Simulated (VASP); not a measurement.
These are LDA (Ceperley-Alder, Perdew-Zunger), VASP's LDA PAW potentials (set 64) (plane waves; VASP) values and carry that method's errors.

The input files of a VASP run:

**POSCAR**
```
Nb
1
   -1.5985775235     1.5985775235     1.5985775235
    1.5985775235    -1.5985775235     1.5985775235
    1.5985775235     1.5985775235    -1.5985775235
Nb
1
Direct
  0.0000000000   0.0000000000   0.0000000000
```

### KPOINTS
```
kpoints
0
gamma
16 16 16
0 0 0
```

### INCAR
```
NELM  =  100
EDIFFG  =  -0.02   ! ionic stop
SIGMA  =  0.1   ! width (eV)
SYSTEM  =  Nb
LCHARG  =  .FALSE.
NSW  =  40
LWAVE  =  .FALSE.
EDIFF  =  1E-6   ! SCF stop (eV)
ALGO  =  Normal
ISMEAR  =  1   ! Methfessel-Paxton
PSTRESS  =  100
LREAL  =  .FALSE.   ! projection in real space or not
ISIF  =  3   ! ions, shape and volume
ENCUT  =  500   ! plane-wave cut-off (eV)
LMAXMIX  =  4
PREC  =  Accurate
LASPH  =  .TRUE.   ! aspherical one-centre terms
IBRION  =  2   ! conjugate gradients
```

POTCAR, in this order: Nb_sv (LDA.64 set). Program: vasp_std.

### Question
Predict the energy per atom (σ→0), band gap (on the k-mesh).

### Answer

| Item | Result |
|---|---|
| energy per atom (σ→0) | -11.235 eV/atom |
| band gap (on the k-mesh) | none (metal, semimetal or under 0.01 eV) |

### OSZICAR
```
...
DAV:   6    -0.112723435755E+02    0.33482E+00   -0.65432E-01  4538   0.113E+01    0.305E+00
DAV:   7    -0.112313538041E+02    0.40990E-01   -0.20341E-01  4596   0.617E+00    0.889E-01
DAV:   8    -0.112352706973E+02   -0.39169E-02   -0.12508E-02  3452   0.165E+00    0.364E-02
DAV:   9    -0.112353322540E+02   -0.61557E-04   -0.94713E-04  5054   0.359E-01    0.430E-02
DAV:  10    -0.112353412399E+02   -0.89860E-05   -0.16047E-05  3530   0.512E-02    0.244E-02
DAV:  11    -0.112353386029E+02    0.26370E-05   -0.88887E-06  3386   0.628E-02    0.352E-03
DAV:  12    -0.112353385858E+02    0.17106E-07   -0.16944E-07  1810   0.495E-03
   1 F= -.10215455E+02 E0= -.10215577E+02  d E =-.102155E+02
```

The crystal is Nb in the bcc structure. It was relaxed first under an external pressure of 10 GPa. With PSTRESS set, F and E0 in the last line of OSZICAR include the pressure–volume term, so they are enthalpies and lie above the energy in the table.
